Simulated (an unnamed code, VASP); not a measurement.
# Au (Au wire of staggered 5-rings): VASP beside the unnamed code, part 2 of 2

One calculation is typed for both programs; each brings its own data sets. How far apart do they land? Of the first pair: The structure shown is the start of the unnamed-code relaxation below; VASP solves that cell, so the two are compared at the walk's first step.

VASP 6.6.1 and the unnamed code.

So far: Set-up; the unnamed code: relaxation, PBE; VASP: single point, PBE, start cell, pair 1.

## (3) VASP: single point, PBE, start cell, pair 1 (continued)

Level of this step: PBE; plane waves and PAW (Au) (VASP).

Numbers of over 12 decimals in the logs are rounded to 6 here.

Parts of OUTCAR (step 3):

```text
ion  position               nearest neighbor table
   1  0.331  0.626  0.000-   6 2.85   6 2.85   7 2.85   7 2.85   2 2.88   3 2.88
   2  0.331  0.374  0.000-   6 2.85   6 2.85   8 2.85   8 2.85   1 2.88   4 2.88
   3  0.565  0.703  0.000-   7 2.85   7 2.85   9 2.85   9 2.85   1 2.88   5 2.88
   4  0.565  0.297  0.000-   8 2.85   8 2.85  10 2.85  10 2.85   2 2.88   5 2.88
   5  0.710  0.500  0.000-   9 2.85   9 2.85  10 2.85  10 2.85   3 2.88   4 2.88
   6  0.290  0.500  0.500-   1 2.85   1 2.85   2 2.85   2 2.85   7 2.88   8 2.88
   7  0.435  0.703  0.500-   3 2.85   3 2.85   1 2.85   1 2.85   9 2.88   6 2.88
   8  0.435  0.297  0.500-   4 2.85   4 2.85   2 2.85   2 2.85  10 2.88   6 2.88
   9  0.670  0.626  0.500-   5 2.85   5 2.85   3 2.85   3 2.85  10 2.88   7 2.88
  10  0.670  0.374  0.500-   5 2.85   5 2.85   4 2.85   4 2.85   9 2.88   8 2.88

  LATTYP: Found a simple orthorhombic cell.
 ALAT       =     4.8241650000
 B/A-ratio  =     2.3763697966
 C/A-ratio  =     2.4261193388

 Subroutine GETGRP returns: Found  8 space group operations
 (whereof  2 operations were pure point group operations)

The static configuration has the point symmetry C_1h.
 The point group associated with its full space group is D_2h.

 Found      9 irreducible k-points:

   k-points           NKPTS =      9   k-points in BZ     NKDIM =      9   number of bands    NBANDS=     68

   dimension x,y,z NGX =    80 NGY =   80 NGZ =   32
   dimension x,y,z NGXF=   160 NGYF=  160 NGZF=   64

   ENCUT  =  400.0 eV  29.40 Ry    5.42 a.u.  19.09 18.69  7.87*2*pi/ulx,y,z

   NELECT =     110.0000    total number of electrons

 k-points in reciprocal lattice and weights: Automatic mesh
   0.00000000  0.00000000  0.00000000       0.059
   0.00000000  0.00000000  0.05882353       0.118
   0.00000000  0.00000000  0.11764706       0.118
   0.00000000  0.00000000  0.17647059       0.118
   0.00000000  0.00000000  0.23529412       0.118
   0.00000000  0.00000000  0.29411765       0.118
   0.00000000  0.00000000  0.35294118       0.118
   0.00000000  0.00000000  0.41176471       0.118
   0.00000000  0.00000000  0.47058824       0.118

 average (electrostatic) potential at core
       1 -74.0904       2 -74.0904       3 -74.0891       4 -74.0891       5 -74.0889
       6 -74.0889       7 -74.0891       8 -74.0891       9 -74.0904      10 -74.0904

 E-fermi :  -1.9241

 k-point     1 :       0.0000    0.0000    0.0000
  band No.  band energies     occupation
    ...
     51      -3.2322      2.00000
     52      -3.0046      2.00000
     53      -2.4211      1.99990
     54      -2.3023      1.99896
     55      -2.2730      1.99814
     56       0.0553      0.00000
     57       0.1957      0.00000
     58       0.2061      0.00000
     59       0.8763      0.00000
     60       2.1821      0.00000
    ...

 k-point     2 :       0.0000    0.0000    0.0588
  band No.  band energies     occupation
    ...
     51      -3.2034      2.00000
     52      -3.0092      2.00000
     53      -2.4550      1.99995
     54      -2.2931      1.99875
     55      -2.2639      1.99776
     56       0.0900      0.00000
     57       0.2242      0.00000
     58       0.2346      0.00000
     59       0.4641      0.00000
     60       2.0992      0.00000
    ...

 k-point     3 :       0.0000    0.0000    0.1176
  band No.  band energies     occupation
    ...
     51      -3.1456      2.00000
     52      -3.0227      2.00000
     53      -2.5535      1.99999
     54      -2.2633      1.99774
     55      -2.2344      1.99597
     56      -0.2929      0.00000
     57       0.1927      0.00000
     58       0.3106      0.00000
     59       0.3215      0.00000
     60       1.4140      0.00000
    ...

  Total       -4.8034986     -4.7763544    -16.6273747      0.0000000      0.0000000      0.0000000
  in kB      -11.8898290    -11.8226404    -41.1568020      0.0000000      0.0000000      0.0000000
  external PRESSURE =     -21.6230905 kB  Pullay stress =       0.0000000 kB

  energy-cutoff  :      400.00
  volume of cell :      647.28
      direct lattice vectors                 reciprocal lattice vectors
    11.704000000  0.000000000  0.000000000     0.085440875  0.000000000  0.000000000
     0.000000000 11.464000000  0.000000000     0.000000000  0.087229588  0.000000000
     0.000000000  0.000000000  4.824165000     0.000000000  0.000000000  0.207289759

 POSITION                                       TOTAL-FORCE (eV/Angst)
 -----------------------------------------------------------------------------------
      3.86833      7.17355      0.00000         0.310894     -0.228527      0.000000
      3.86833      4.29081      0.00000         0.310894      0.228527      0.000000
      6.60997      8.06436      0.00000        -0.120686     -0.357228     -0.000000
      6.60997      3.40000      0.00000        -0.120686      0.357228      0.000000
      8.30440      5.73218      0.00000        -0.373214     -0.000000      0.000000
      3.40000      5.73218      2.41208         0.373214     -0.000000      0.000000
      5.09443      8.06436      2.41208         0.120686     -0.357228     -0.000000
      5.09443      3.40000      2.41208         0.120686      0.357228      0.000000
      7.83607      7.17355      2.41208        -0.310894     -0.228527     -0.000000
      7.83607      4.29081      2.41208        -0.310894      0.228527     -0.000000
 -----------------------------------------------------------------------------------
    total drift:                                0.000000     -0.000000     -0.000000

  FREE ENERGIE OF THE ION-ELECTRON SYSTEM (eV)
  ---------------------------------------------------
  free  energy   TOTEN  =       -26.5321218272 eV

  energy  without entropy=      -26.4896901879  energy(sigma->0) =      -26.51090601

 total charge
# of ion       s       p       d       tot
------------------------------------------
    1        0.561   0.185   8.800   9.546
    2        0.561   0.185   8.800   9.546
    3        0.562   0.185   8.800   9.546
    4        0.562   0.185   8.800   9.546
    5        0.562   0.185   8.800   9.546
    6        0.562   0.185   8.800   9.546
    7        0.562   0.185   8.800   9.546
    8        0.562   0.185   8.800   9.546
    9        0.561   0.185   8.800   9.546
   10        0.561   0.185   8.800   9.546
--------------------------------------------------
tot          5.615   1.849  87.998  95.463

[... 3 further parts left out ...]
```

## (4) Differences

Known differences besides the potentials themselves: the data sets hold 190 valence electrons in the unnamed code (on its default PAW (the set named soft_2) files) and 110 in VASP; the cutoff is 420 eV in the unnamed code and 400 eV in VASP. Total energies have different zeros and are not compared.

Forces (eV/Å; atoms numbered as in POSCAR):

| atom | unnamed code x, y, z | VASP x, y, z |
| --- | --- | --- |
| Au1 | 0.309, -0.227, 0.000 | 0.311, -0.229, 0.000 |
| Au2 | 0.309, 0.227, 0.000 | 0.311, 0.229, 0.000 |
| Au3 | -0.120, -0.355, 0.000 | -0.121, -0.357, 0.000 |
| Au4 | -0.120, 0.355, 0.000 | -0.121, 0.357, 0.000 |
| Au5 | -0.371, 0.000, 0.000 | -0.373, 0.000, 0.000 |
| Au6 | 0.371, 0.000, 0.000 | 0.373, 0.000, 0.000 |
| Au7 | 0.120, -0.355, 0.000 | 0.121, -0.357, 0.000 |
| Au8 | 0.120, 0.355, 0.000 | 0.121, 0.357, 0.000 |
| Au9 | -0.309, -0.227, 0.000 | -0.311, -0.229, 0.000 |
| Au10 | -0.309, 0.227, 0.000 | -0.311, 0.229, 0.000 |

The forces differ by 1.4 meV/Å r.m.s., which is 0.7 % of the r.m.s. force of 0.219 eV/Å (both taken over all components).

## (5) the unnamed code: relaxation, PBE

This run makes the geometry at which the two programs are then compared. The cell compared in this pair holds 608.36 Å³, against 647.28 Å³ for the pair before.

The structure compared here is the end of the unnamed-code relaxation.

This is the run of step 2 again, met here at its other cell.

## (6) VASP: single point, PBE, cell relaxed in part, pair 2

The same cell, functional, mesh and smearing now go to VASP, with its own data sets.

INCAR

```
SYSTEM = Au
PREC = Accurate
ENCUT = 500
EDIFF = 1E-06
NELM = 120
ISMEAR = -1
SIGMA = 0.05
LREAL = .FALSE.
ALGO = Normal
GGA = PE
NBANDS = 68
LASPH = .TRUE.
LORBIT = 11
LWAVE = .FALSE.
LCHARG = .FALSE.
ISIF = 2
GGA_COMPAT = .FALSE.
KPAR = 2
```

POSCAR

```
Au
1.0
   11.7040000000      0.0000000000      0.0000000000
    0.0000000000     11.4640000000      0.0000000000
    0.0000000000      0.0000000000      4.5340791809
Au
10
Direct
    0.3303958025      0.6260300615      1.0000000000
    0.3303958025      0.3740013285      1.0000000000
    0.5649701556      0.7043129537      1.0000000000
    0.5649701556      0.2957184363      1.0000000000
    0.7095526040      0.5000156950      1.0000000000
    0.2904814172      0.5000156950      0.5000000000
    0.4350638656      0.7043129537      0.5000000000
    0.4350638656      0.2957184363      0.5000000000
    0.6696382187      0.6260300615      0.5000000000
    0.6696382187      0.3740013285      0.5000000000
```

KPOINTS

```
Automatic mesh
0
Gamma
1 1 17
0 0 0
```

The projector-augmented-wave data sets are Au (PBE family, release 64).

On the command line:

```console
mpirun -np 2 vasp_std
```

Log:

```text
[... set-up lines as in an earlier step ...]
 entering main loop
       N       E                     dE             d eps       ncg     rms          rms(c)
DAV:   1     0.697086073936E+03    0.69709E+03   -0.44472E+04  1224   0.129E+03
DAV:   2     0.235592037902E+02   -0.67353E+03   -0.61933E+03  1456   0.249E+02
DAV:   3    -0.280395729928E+02   -0.51599E+02   -0.48853E+02  1440   0.629E+01
DAV:   4    -0.292098154895E+02   -0.11702E+01   -0.11641E+01  1428   0.955E+00
[...]
DAV:  15    -0.270853275273E+02   -0.17677E-04   -0.32582E-06  1048   0.309E-03    0.921E-04
DAV:  16    -0.270853294535E+02   -0.19262E-05   -0.22953E-07   840   0.112E-03    0.492E-04
DAV:  17    -0.270853297461E+02   -0.29258E-06   -0.16229E-07   804   0.844E-04
   1 F= -.27085330E+02 E0= -.27078437E+02  d E =-.137853E-01
```

OUTCAR, selected parts (step 6):

```text
  Total       -0.2044388     -0.2159001     -0.2381092      0.0000000     -0.0000000      0.0000000
  in kB       -0.5384114     -0.5685959     -0.6270862      0.0000000     -0.0000000      0.0000000
  external PRESSURE =      -0.5780312 kB  Pullay stress =       0.0000000 kB

 POSITION                                       TOTAL-FORCE (eV/Angst)
 -----------------------------------------------------------------------------------
      3.86695      7.17681      0.00000         0.003201     -0.002753      0.000000
      3.86695      4.28755      0.00000         0.003201      0.002753     -0.000000
      6.61241      8.07424      0.00000        -0.001498     -0.004141      0.000000
      6.61241      3.39012      0.00000        -0.001498      0.004141     -0.000000
      8.30460      5.73218      0.00000        -0.004027     -0.000000     -0.000000
      3.39979      5.73218      2.26704         0.004027     -0.000000     -0.000000
      5.09199      8.07424      2.26704         0.001498     -0.004141      0.000000
      5.09199      3.39012      2.26704         0.001498      0.004141     -0.000000
      7.83745      7.17681      2.26704        -0.003201     -0.002753      0.000000
      7.83745      4.28755      2.26704        -0.003201      0.002753      0.000000
 -----------------------------------------------------------------------------------
    total drift:                                0.000001      0.000001     -0.000000

  FREE ENERGIE OF THE ION-ELECTRON SYSTEM (eV)
  ---------------------------------------------------
  free  energy   TOTEN  =       -27.0853297461 eV

  energy  without entropy=      -27.0715444203  energy(sigma->0) =      -27.07843708

[... 1 part as in an earlier step ...]

[... 2 further parts left out ...]
[key lines of the parts left out:]
E-fermi :  -1.6892
```

## (7) Comparison

What differs besides the data sets and the points named for the pairs above, as far as they apply: the data sets hold 190 valence electrons in the unnamed code (on its default PAW (the set named soft_2) files) and 110 in VASP; the cutoff is 420 eV in the unnamed code and 500 eV in VASP; the unnamed code's pressure holds a Pulay correction, VASP's none. Total energies have different zeros and are not compared.

The two programs side by side:

| quantity | unnamed code | VASP | difference |
| --- | --- | --- | --- |
| pressure (GPa) | 0.00 | -0.06 | +0.06 |

The largest component of a force difference here is 5 meV/Å.

## (8) Results

| Quantity | Value |
| --- | --- |
| r.m.s. force difference (single point, PBE, start cell, pair 1) | 0.66 % of the r.m.s. force |
| difference in pressure (single point, PBE, cell relaxed in part, pair 2) | 0.055 GPa |

**Reading.** The r.m.s. force difference is 0.66 % of the r.m.s. force (single point, PBE, start cell, pair 1), within the 3 % picked in this series as the mark of a large difference. The data sets hold unlike numbers of valence electrons (190 in the unnamed code and 110 in VASP), so part of the differences may come from the potentials. How closely two codes agree says nothing of how well the functional describes the real material.

[Lines on the potential files, build, host, timing and source positions are cut from VASP's logs without a mark.]

[Logs are printed without paths, hosts, clocks, repeated set-up lines and the standing remarks that a program may print on its own settings, such as how far it seeks lower states.]

[Hosts, paths, dates, database ids (printed as entryN), source tags and the programs' standing remarks are cut or masked in the printed files.]

[VASP runs that did not converge can be left out without a line of their own.]
